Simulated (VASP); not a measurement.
VASP runs on CuZn (CsCl type) share one base input (PBE GGA, plane waves, VASP's PBE PAW potentials (set 64)) and change the settings named in each case.

KPOINTS:
```
K-points
0
gamma
  11 11 11
```

POSCAR:
```
CuZn
2.9242930
  1.0000000000   0.0000000000   0.0000000000
  0.0000000000   1.0110378816   0.0000000000
  0.0000000000   0.0000000000   1.0132979151
Zn Cu
1 1
Cart
  0.5000000000   0.5055189408   0.5066489575
  0.0231320000   0.0000000000   0.0000000000
```

**INCAR**
```
ALGO  =  Normal
ENCUT  =  400   # plane-wave cut-off (eV)
LMAXMIX  =  4   # l cut-off of mixed one-centre charges
LASPH  =  .TRUE.   # aspherical one-centre terms
PREC  =  Accurate
SYSTEM  =  CuZn
LWAVE  =  .FALSE.
SIGMA  =  0.1   # width (eV)
ISIF  =  2
LREAL  =  .FALSE.   # projection in real space or not
ISMEAR  =  1   # Methfessel-Paxton
LCHARG  =  .FALSE.
EDIFF  =  1E-6
NELM  =  100
GGA  =  PE
```

POTCAR, in this order: Zn Cu (PBE.64 set). Program: vasp_std.

```json
[
 {"change": "base run", "E(σ→0) (eV/atom)": "-2.5010", "pressure (GPa)": "1.96"},
 {"change": "ENCUT = 520, POTCAR Zn_GW Cu (PBE.64 set)", "E(σ→0) (eV/atom)": "-2.5029", "pressure (GPa)": "2.17"},
 {"change": "ENCUT = 520, POTCAR Zn Cu_pv (PBE.64 set)", "E(σ→0) (eV/atom)": "-2.5114", "pressure (GPa)": "(withheld)"},
 {"change": "ENCUT = 800, POTCAR Zn_sv_GW Cu (PBE.64 set)", "E(σ→0) (eV/atom)": "-2.5202", "pressure (GPa)": "(withheld)"},
 {"change": "ENCUT = 520", "E(σ→0) (eV/atom)": "-2.5009", "pressure (GPa)": "2.68"},
 {"change": "ENCUT = 800", "E(σ→0) (eV/atom)": "-2.5008", "pressure (GPa)": "2.46"}
]
```

Task: Some entries are withheld; supply them.

Result: 
- ENCUT = 800, POTCAR Zn_sv_GW Cu (PBE.64 set), pressure (GPa): 2.26
- ENCUT = 520, POTCAR Zn Cu_pv (PBE.64 set), pressure (GPa): 1.52

Energies of different potentials or functionals have different zeros.  The base run's pressure lies -0.44 GPa from that at 700 eV (Pulay error).

Left out are runs that ran out of time, are held back, or changed the cell or the kind of run, fixed moments of cells without a moment, rows past the twelfth, gaps on odd meshes, pressures of charged cells and columns that move by less than the noise.

The compound is CuZn in the CsCl type structure. The cell was not relaxed at this level, it is distorted from the ideal structure. The electron count is odd and the run is not spin-polarised, which forces a metal.
